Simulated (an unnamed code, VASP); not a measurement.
# Y2NO2: VASP beside the unnamed code, part 3 of 3

Wanted: the spread between two codes on one cell, functional and k mesh. The cell is taken from a series of runs on this material, whose earlier steps may have relaxed, scaled, displaced or heated it; both programs get it as it stands.

VASP 6.6.1 and the unnamed code.

So far: The structure; VASP: zone-centre phonons, PBEsol.

### Step 3. The unnamed code: zone-centre phonons, PBEsol

Level of this step: the unnamed code beside VASP: Kohn-Sham DFT, plane waves, PBEsol (unnamed code).

The unnamed code runs on its default PAW (the set named soft_2) files.

The same cell, functional, mesh and smearing now go to the unnamed code, which takes its cutoff from its data sets.

input.yaml reads:

```yaml
crystal:
  lattice:
    - [3.5102075745, 0.0, 0.0]
    - [-1.7551037873, 3.0399289321, 0.0]
    - [0.0, 0.0, 32.6]
  atoms:
    - { symbol: "N", position: [0.0, 0.0, 0.3067484663] }
    - { symbol: "Y", position: [0.3333333333, 0.6666666667, 0.3529344125] }
    - { symbol: "Y", position: [0.6666666667, 0.3333333333, 0.2605625201] }
    - { symbol: O, position: [0.6666666667, 0.3333333333, 0.3761978429] }
    - { symbol: O, position: [0.3333333333, 0.6666666667, 0.2372990896] }
  periodic: [true, true, false]
kpoints:
  mp_grid: { grid: [12, 12, 1] }
hamiltonian:
  xc: pbesol
scf:
  occupations: { method: methfessel_paxton, width: 0.15 }
output:
  eigenvalues: true
phonons:
  method: dfpt
```

The run is started by

```sh
$ dft run input.yaml --threads 8 --pin off --max-ram 14336MiB --backend cpu --events-out ev --progress --plain --runs-dir out
```

Numbers of over 12 decimals in the logs are rounded to 6 here.

The log of the run:

```text
Warning: crystal.symmetry: narrowed to the stabiliser of the run's FFT grids — unitary ops 12 → 6. A phonons.method: dfpt run fills in the rows of the dynamical matrix that it does not solve by its symmetry operations, which is exact only for operations that map its FFT grids onto themselves: filled in by any other, the frequencies could depend on the order in which like atoms are typed, or, by more than the grids' own error, on where the crystal sits among the grids' points. Excluded: 6 operations. The run can therefore solve more perturbations, solve them on more k-points, or both, and cost more. [rest of the remark cut]
Engine: dft, aarch64-unknown-linux-gnu
Pseudopotentials: kind: paw
Pseudopotential: N, paw, valence charge 5, recommended cutoff 420 eV (normal), N.paw
Pseudopotential: Y, paw, valence charge 11, recommended cutoff 420 eV (normal), Y.paw
Pseudopotential: O, paw, valence charge 6, recommended cutoff 420 eV (normal), O.paw
Functional definition: PBEsol
  exchange = pbesol_x
  correlation = pbesol_c
Crystal: 5 atoms, lattice volume = 347.867 Å³
Basis set: ecut = 420 eV, 6751 PW (Γ), exchange–correlation on 48×48×450 points (8 copies of the dense FFT grid, shifted against one another)
Bands: 25, of which v1, the nominal top of the filled ones, is band 20 counted from 1 (19 counted from 0)
Symmetry: 12 space group operations
k-points: 43 of 144 (irreducible under 2 space group operations, time reversal used)
Non-local potential: N, projectors of the file, l = 0: 2, l = 1: 2, l = 2: 1
Non-local potential: Y, projectors of the file, l = 0: 3, l = 1: 2, l = 2: 2, l = 3: 1
Non-local potential: O, projectors of the file, l = 0: 2, l = 1: 2, l = 2: 1
PAW form: soft (Blöchl's): semilocal exchange-correlation on the pseudo side does not see the compensation charge
PAW frozen core: N, regenerated for the run's functional, and the local potential with it (the file was generated under x = pbe(κ = 0.804, μ = 0.219515), c = pbe(β = 0.066725))
PAW frozen core: Y, regenerated for the run's functional, and the local potential with it (the file was generated under x = pbe(κ = 0.804, μ = 0.219515), c = pbe(β = 0.066725))
PAW frozen core: O, regenerated for the run's functional, and the local potential with it (the file was generated under x = pbe(κ = 0.804, μ = 0.219515), c = pbe(β = 0.066725))
PAW one-centre angular grid: N, 110 points (default); XC on 64 Gauss nodes
PAW one-centre angular grid: Y, 590 points (default); XC on 64 Gauss nodes
PAW one-centre angular grid: O, 110 points (default); XC on 64 Gauss nodes
Initial density: superposition of atomic densities (neutral atoms: chi_scale 0, normalization atom), corrected by the library's trained network
Initial wavefunctions: pseudopotential atomic-orbital guess
Functional: x = pbesol(κ = 0.804, μ = 0.123457), c = pbesol(β = 0.046)
SCF iter   1: F=—  HF=-9097.058741 eV  |F-HF|=—  |Δ(HF+E_count)|=         —  Δρ=7.42e-3  dr2=1.87e-1  ethr=1.77e-3  ⟨swp⟩=10.4  Hψ=7404  notcnv=0
preconditioner: auto → LDOS  [metal: Δε(μ)=0.066 eV  Ē_g=15.295 eV  σ=0.150 eV  W_gap=0.36  n_scr=18 (ndim 8)  ℏωp=11.8 eV  f_vac=0.766  D(μ)=3.42/eV (n_scr^D=12)  β→1.0]
SCF iter   2: F=—  HF=-9097.014193 eV  |F-HF|=—  |Δ(HF+E_count)|=   4.45e-2  S|Δr|=    0.00e0  Δρ=3.96e-3  dr2=3.83e-2  ethr=4.80e-4  ⟨swp⟩=3.1  Hψ=2340  notcnv=0  defer=30
SCF iter   3: F=—  HF=-9097.016912 eV  |F-HF|=—  |Δ(HF+E_count)|=   2.72e-3  S|Δr|=    0.00e0  Δρ=1.54e-3  dr2=1.56e-2  ethr=9.82e-5  ⟨swp⟩=2.9  Hψ=1982  notcnv=0  defer=30
SCF iter   4: F=—  HF=-9097.015989 eV  |F-HF|=—  |Δ(HF+E_count)|=   9.23e-4  S|Δr|=    0.00e0  Δρ=1.07e-3  dr2=5.08e-3  ethr=4.00e-5  ⟨swp⟩=2.8  Hψ=1670  notcnv=0  defer=30
SCF iter   5: F=—  HF=-9097.015661 eV  |F-HF|=—  |Δ(HF+E_count)|=   3.28e-4  S|Δr|=    0.00e0  Δρ=4.07e-4  dr2=1.08e-3  ethr=1.30e-5  ⟨swp⟩=2.2  Hψ=1365  notcnv=0  defer=30
SCF iter   6: F=—  HF=-9097.015578 eV  |F-HF|=—  |Δ(HF+E_count)|=   8.38e-5  S|Δr|=    0.00e0  Δρ=9.90e-5  dr2=2.39e-5  ethr=2.76e-6  ⟨swp⟩=2.9  Hψ=1693  notcnv=0  defer=30
SCF iter   7: F=—  HF=-9097.015587 eV  |F-HF|=—  |Δ(HF+E_count)|=   9.06e-6  S|Δr|=    0.00e0  Δρ=3.13e-5  dr2=2.21e-6  ethr=6.13e-8  ⟨swp⟩=3.1  Hψ=2194  notcnv=0  defer=30
SCF iter   8: F=—  HF=-9097.015586 eV  |F-HF|=—  |Δ(HF+E_count)|=   9.53e-8  S|Δr|=    0.00e0  Δρ=5.77e-6  dr2=9.60e-8  ethr=5.66e-9  ⟨swp⟩=3.3  Hψ=2458  notcnv=0  defer=24
SCF iter   9: F=—  HF=-9097.015587 eV  |F-HF|=—  |Δ(HF+E_count)|=   3.66e-7  S|Δr|=    0.00e0  Δρ=1.33e-6  dr2=4.45e-9  ethr=2.46e-10  ⟨swp⟩=3.0  Hψ=2311  notcnv=0  defer=24
SCF iter  10: F=—  HF=-9097.015587 eV  |F-HF|=—  |Δ(HF+E_count)|=   4.58e-8  S|Δr|=    0.00e0  Δρ=2.93e-7  dr2=2.08e-10  ethr=1.14e-11  ⟨swp⟩=3.3  Hψ=2380  notcnv=0  defer=24
SCF iter  11: F=—  HF=-9097.015587 eV  |F-HF|=—  |Δ(HF+E_count)|=   1.40e-9  S|Δr|=    0.00e0  Δρ=7.85e-8  dr2=1.69e-11  ethr=1.00e-12  ⟨swp⟩=3.1  Hψ=2188  notcnv=0  defer=24
SCF iter  12: F=-9097.015587 eV  HF=-9097.015587 eV  |F-HF|=3.27e-11  |Δ(HF+E_count)|=  1.24e-10  S|Δr|=    0.00e0  Δρ=1.48e-8  dr2=5.96e-13  ethr=1.00e-12  ⟨swp⟩=19.9  Hψ=8127  notcnv=0
SCF 1 converged in 12 iterations: F = -9097.015587 eV  dr2 = 5.96e-13
  greatest PAW one-centre occupation: 0.993 electrons in one spin orbital (limit 2), on the Y atom at site 2 (counted from 0), in its partial waves of l = 0
DFPT response loops at Γ: preconditioner auto → none (partly filled bands, converged f_vac=0.765); β = 0.50; Broyden in place of MSR1
SCF converged after 12 iterations
Stability not checked: this state was not tested for a lower state beside it, because cold or Methfessel-Paxton smearing, or corrected tetrahedra, fill the levels in a way that the test cannot read (fill_not_monotonic; see scf.lower_state_search)
Free energy (F): -9097.015587 eV
Harris-Foulkes:  -9097.015587 eV  (|F-HF|=3.27e-11)
Internal energy: -9097.022453 eV  (E = F + TS)
E sigma→0 (E₀):  -9097.017303 eV
Entropy (-TS):   0.006866 eV (1.373 meV/atom)
Fermi energy:    -6.557772 eV
--- Per-component energies (eV) ---
  E_band       = -759.907477
  E_kinetic    = 1091.162694
  E_local      = -80994.019431  (includes V_loc(G=0)·N_el)
  E_nonlocal   = 245.248352
  E_hartree    = 39879.476769
  E_xc         = -551.200980
  E_vxc        = -662.577383  (∫ρ·V_xc dr)
  E_paw        = -5973.097374  (= ΣΔE_a)
  E_vpaw       = -198.680126  (= ΣTr[D̂ρ^β])
  E_aug_tail   = 0.004948  (compensation charges beyond the density's cutoff)
  E_ewald      = 37205.006349
  E_core_change = 0.396220  (= ΣΔE_core)
  E_smearing   = 0.006866  (= −TS)
  E_closure    = -0.000000  (closes the sum)
  Σ components = -9097.015587   (vs F -9097.015587, Δ=0.00e0)
--- Band table (eV; the first three rows and the last of 43) ---
  k-point 0: bands = [... 16 lower, -8.2483, -6.7346, -6.0883, -6.0883, -1.8496 (-1.8496°), -1.0512, -1.0510, -1.0510, ... 1 higher]
  k-point 1: bands = [... 16 lower, -8.2205, -6.6345, -6.3333, -6.1713, -1.7969 (-1.7969°), -1.0295, -0.9974, -0.8997, ... 1 higher]
  k-point 2: bands = [... 16 lower, -8.1637, -6.8690, -6.4381, -6.3695, -1.8674, -0.8871 (-0.8871°), -0.7699, -0.5560, ... 1 higher]
  k-point 42: bands = [... 16 lower, -7.8843, -7.1120, -6.9373, -6.8414, -1.5962, -0.6278, -0.4376, -0.2953, ... 1 higher]
  ° read free of the cell's end (the report's vacuum.weakly_bound_levels)
--- Phonons (Γ-DFPT): 10 representative perturbations + reference, on 43 of 144 k-points (Σ response iterations 60) ---
  ASR residual: 2.076e-5 → 0.000e0 eV/Å²; symmetrization residual: 5.365e-6 eV/Å²
  The last average, over the group as it would stand without the narrowing to the FFT grids, took up to 9.343e-7 eV/Å² of the zone centre's force constants
  ASR residual per site (eV/Å²): 1.81e-5 1.96e-5 2.08e-5 1.83e-5 1.80e-5
  Γ frequencies (cm⁻¹): 0.00 0.00 0.00 87.59 87.59 140.05 302.83 302.83 346.75 402.11 414.51 414.51 444.93 444.93 451.32
  non-analytic LO–TO correction: not included (Born effective charges unavailable; polar crystals: no LO–TO splitting at Γ)
```

Run time: 84 s. Hardware: 8 threads of Arm Neoverse V1, shared host; peak memory 1.8 GiB.

The column dr2 measures how far the density is from self-consistency, as an energy; F and HF (Harris–Foulkes) agree once it is small.

### Step 4. Differences

Known differences besides the potentials themselves: the unnamed code cuts the interaction across the vacuum, VASP repeats the sheet without a dipole correction; the cutoff is 420 eV in the unnamed code and 600 eV in VASP; the unnamed code makes its cores anew for this functional, VASP keeps those of its PBE data sets. Total energies have different zeros and are not compared.

Both answers:

```csv
quantity,unnamed code,VASP,difference
optical mode 1 to 2 (cm⁻¹),87.6,87.2,+0.47 %
optical mode 3 (cm⁻¹),140.1,140.1,+0.00 %
optical mode 4 to 5 (cm⁻¹),302.8,303.8,-0.33 %
optical mode 6 (cm⁻¹),346.8,345.3,+0.42 %
optical mode 7 (cm⁻¹),402.1,402.6,-0.13 %
optical mode 8 to 9 (cm⁻¹),414.5,417.4,-0.70 %
optical mode 10 to 11 (cm⁻¹),444.9,447.8,-0.65 %
optical mode 12 (cm⁻¹),451.3,451.0,+0.06 %
```

Modes are paired by rising frequency, not by their patterns, so a pair may set unlike modes beside each other; they are those without the splitting of longitudinal modes. Where the cell holds vacuum, a pressure given here is an average over it and none of the material.

### Step 5. Summary of results

| Property | Result |
| --- | --- |
| r.m.s. difference of the optical zone-centre modes, each program's sorted by frequency (zone-centre phonons, PBEsol) | 1.8 cm⁻¹ |
| difference in optical mode 8 to 9 (zone-centre phonons, PBEsol) | -0.7 % |

**Reading.** The r.m.s. difference of the optical zone-centre modes, each program's sorted by frequency is 1.8 cm⁻¹ (zone-centre phonons, PBEsol). Among the rows given in per cent, the largest difference of the zone-centre phonons, PBEsol pair is in optical mode 8 to 9, -0.7 %. Such differences can come from data sets, numerical settings and the points named under the comparisons, not from the functional's error against experiment.

[Lines on the potential files, build, host, timing and source positions are cut from VASP's logs without a mark.]

[Logs are printed without paths, hosts, clocks, repeated set-up lines and the standing remarks that a program may print on its own settings, such as how far it seeks lower states.]

[Hosts, paths, dates, database ids (printed as entryN), source tags and the programs' standing remarks are cut or masked in the printed files.]

[VASP runs that did not converge can be left out without a line of their own.]
